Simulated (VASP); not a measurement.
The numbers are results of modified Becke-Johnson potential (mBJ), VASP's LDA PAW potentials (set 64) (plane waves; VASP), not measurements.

A VASP calculation is set up with these files.

KPOINTS_OPT:
```
k-points along high-symmetry lines
15
Line-mode
Reciprocal
  0.000000   0.000000   0.000000 ! GAMMA
  0.500000   0.500000   0.000000 ! S

  0.000000   0.000000   0.000000 ! GAMMA
  0.000000   0.000000   0.500000 ! Z

  0.000000   0.000000   0.000000 ! GAMMA
  0.500000   0.000000   0.000000 ! X

  0.000000   0.000000   0.000000 ! GAMMA
  0.000000   0.500000   0.000000 ! Y

  0.000000   0.000000   0.000000 ! GAMMA
  0.500000   0.000000   0.500000 ! U

  0.000000   0.000000   0.000000 ! GAMMA
  0.000000   0.500000   0.500000 ! T

  0.500000   0.500000   0.000000 ! S
  0.500000   0.500000   0.500000 ! R

  0.000000   0.000000   0.500000 ! Z
  0.500000   0.500000   0.500000 ! R
```

INCAR:
```
SYSTEM = Ge
PREC = Accurate
ENCUT = 400
EDIFF = 1E-6
NELM = 200
ALGO = Normal
LREAL = .FALSE.
LASPH = .TRUE.
ISMEAR = 0
SIGMA = 0.05
METAGGA = MBJ
LMIXTAU = .TRUE.
LMAXMIX = 4
LWAVE = .FALSE.
LCHARG = .FALSE.
LORBIT = 11
ISIF = 0
```

File POSCAR:
```
Ge
5.5562290
  1.0000000272   0.0000000000   0.0000000000
  0.0000000000   0.7085776918   0.0000000000
  0.0000000000   0.0000000000   0.7199152503
Ge
4
Cartesian
  0.0010898982   0.0000000000   0.0000000000
  0.2489101086   0.0000000000   0.3599576252
  0.5010899118   0.3542888459   0.3599576252
  0.7489101222   0.3542888459   0.0000000000
```

### KPOINTS
```
Automatic mesh
0
Gamma
6 8 8
0 0 0
```

POTCAR, in this order: Ge_d (LDA.64 set). Program: vasp_std. Read from the step before: WAVECAR.

The run wrote:

**OSZICAR**
```
       N       E                     dE             d eps       ncg     rms          rms(c)
DAV:   1    -0.961157170155E+02   -0.96116E+02   -0.65836E+00  8295   0.335E+01    0.250E+00
DAV:   2    -0.962724879365E+02   -0.15677E+00   -0.30393E+00  6620   0.112E+01    0.205E+00
DAV:   3    -0.953986567661E+02    0.87383E+00   -0.26329E-01  7786   0.417E+00    0.131E+00
DAV:   4    -0.942470843501E+02    0.11516E+01   -0.28733E-01  6762   0.313E+00    0.391E-01
DAV:   5    -0.939815907718E+02    0.26549E+00   -0.24512E-01  6746   0.318E+00    0.209E-01
DAV:   6    -0.938064296686E+02    0.17516E+00   -0.69936E-02  6618   0.121E+00    0.702E-02
DAV:   7    -0.937345884647E+02    0.71841E-01   -0.35866E-03  8717   0.315E-01    0.321E-02
DAV:   8    -0.937130450122E+02    0.21543E-01   -0.23357E-03  7649   0.168E-01    0.177E-02
DAV:   9    -0.937248273113E+02   -0.11782E-01   -0.19925E-04  8507   0.183E-01    0.105E-02
DAV:  10    -0.937132030611E+02    0.11624E-01   -0.18760E-04  6900   0.578E-02    0.727E-03
DAV:  11    -0.937220538457E+02   -0.88508E-02   -0.32172E-05  5310   0.238E-02    0.261E-03
DAV:  12    -0.937214511712E+02    0.60267E-03   -0.11166E-06  5118   0.106E-02    0.181E-03
DAV:  13    -0.937215742832E+02   -0.12311E-03   -0.20416E-06  5056   0.766E-03    0.981E-04
DAV:  14    -0.937227695251E+02   -0.11952E-02   -0.45138E-07  4216   0.439E-03    0.732E-04
DAV:  15    -0.937229740704E+02   -0.20455E-03   -0.95231E-08  3524   0.245E-03    0.651E-04
DAV:  16    -0.937233142261E+02   -0.34016E-03   -0.27509E-08  3460   0.121E-03    0.431E-04
DAV:  17    -0.937236619819E+02   -0.34776E-03   -0.12814E-08  3378   0.102E-03    0.180E-04
DAV:  18    -0.937238476989E+02   -0.18572E-03   -0.68970E-09  3372   0.694E-04    0.510E-05
DAV:  19    -0.937239066737E+02   -0.58975E-04   -0.42969E-09  3344   0.555E-04    0.332E-05
DAV:  20    -0.937238922377E+02    0.14436E-04   -0.22231E-09  3357   0.360E-04    0.430E-05
DAV:  21    -0.937239093278E+02   -0.17090E-04   -0.90341E-10  3346   0.257E-04    0.380E-05
DAV:  22    -0.937239301916E+02   -0.20864E-04   -0.34660E-10  3354   0.134E-04    0.281E-05
DAV:  23    -0.937239500230E+02   -0.19831E-04   -0.20224E-10  3338   0.980E-05    0.161E-05
DAV:  24    -0.937239641508E+02   -0.14128E-04   -0.65641E-11  3351   0.577E-05    0.654E-06
DAV:  25    -0.937239654586E+02   -0.13078E-05   -0.27508E-11  3350   0.382E-05    0.669E-06
DAV:  26    -0.937239715715E+02   -0.61129E-05   -0.82492E-12  3351   0.318E-05    0.132E-06
DAV:  27    -0.937239721247E+02   -0.55324E-06   -0.31327E-12  3349   0.127E-05
   1 F= -.93723972E+02 E0= -.93723972E+02  d E =-.126049E-14
       N       E                     dE             ncg
       N       E                     dE             ncg
```

File OUTCAR:
```
------------------------ aborting loop because EDIFF is reached ----------------------------------------
  volume of cell :       87.50
      direct lattice vectors                 reciprocal lattice vectors
     5.556229151  0.000000000  0.000000000     0.179978178  0.000000000  0.000000000
     0.000000000  3.937019920  0.000000000     0.000000000  0.253999223  0.000000000
     0.000000000  0.000000000  4.000013991     0.000000000  0.000000000  0.249999126
 POSITION                                       TOTAL-FORCE (eV/Angst)
 -----------------------------------------------------------------------------------
      0.00606      0.00000      0.00000        -0.192568      0.000000     -0.000000
      1.38300      0.00000      2.00001         0.192568      0.000000      0.000000
      2.78417      1.96851      2.00001        -0.192568     -0.000000     -0.000000
      4.16112      1.96851      0.00000         0.192568     -0.000000      0.000000
 -----------------------------------------------------------------------------------
    total drift:                                0.000000      0.000000      0.000000
  FREE ENERGIE OF THE ION-ELECTRON SYSTEM (eV)
  ---------------------------------------------------
  free  energy   TOTEN  =       -93.7239721247 eV

  energy  without entropy=      -93.7239721247  energy(sigma->0) =      -93.72397212

     CMBJ =    1.0000

     CMBJA=   -0.0120

     CMBJB=    1.0230

     CMBJE=    0.5000

    CMBJ =    1.2183

 total charge

# of ion       s       p       d       tot
------------------------------------------
    1        1.006   1.298  10.026  12.330
    2        1.006   1.298  10.026  12.330
    3        1.006   1.298  10.026  12.330
    4        1.006   1.298  10.026  12.330
--------------------------------------------------
tot          4.024   5.191  40.104  49.319
```
(Selected blocks of OUTCAR.)

### OUTCAR
```
 val. band max:        5.4725441686   @ k =   0.0000   0.0000   0.0000

 cond. band min:       6.1676032625   @ k =   0.5000   0.5000   0.0000


 Fermi energy:         5.7225721688

 k-point     1 :       0.0000    0.0000    0.0000
  band No.  band energies     occupation
      1     -19.9665      2.00000
      2     -19.9565      2.00000
      3     -19.9346      2.00000
      4     -19.9298      2.00000
      5     -19.9203      2.00000
      6     -19.8579      2.00000
      7     -19.8575      2.00000
      8     -19.8575      2.00000
      9     -19.8565      2.00000
     10     -19.7382      2.00000
     11     -19.7365      2.00000
     12     -19.6976      2.00000
     13     -19.6881      2.00000
     14     -19.6708      2.00000
     15     -19.6596      2.00000
     16     -19.6582      2.00000
     17     -19.6266      2.00000
     18     -19.6228      2.00000
     19     -19.6124      2.00000
     20     -19.6051      2.00000
     21      -7.4396      2.00000
     22      -3.4090      2.00000
     23      -3.3338      2.00000
     24       2.1622      2.00000
     25       2.3618      2.00000
     26       5.3121      2.00000
     27       5.4656      2.00000
     28       5.4725      2.00000
     29       6.4258      0.00000
     30       6.5252      0.00000
     31       6.6765      0.00000
     32       8.1818      0.00000
     33       8.2350      0.00000

 k-point     2 :       0.1667    0.0000    0.0000
  band No.  band energies     occupation
      1     -19.9646      2.00000
      2     -19.9544      2.00000
      3     -19.9371      2.00000
      4     -19.9306      2.00000
      5     -19.9231      2.00000
      6     -19.8870      2.00000
      7     -19.8533      2.00000
      8     -19.8491      2.00000
      9     -19.8216      2.00000
     10     -19.7679      2.00000
     11     -19.7274      2.00000
     12     -19.7071      2.00000
     13     -19.6745      2.00000
     14     -19.6665      2.00000
     15     -19.6623      2.00000
...
```

mBJ is a potential without an energy functional, so only the levels count.

The compound is Ge in the diamond structure. This cell is a film held at an in-plane strain of -1 % and -1 %.
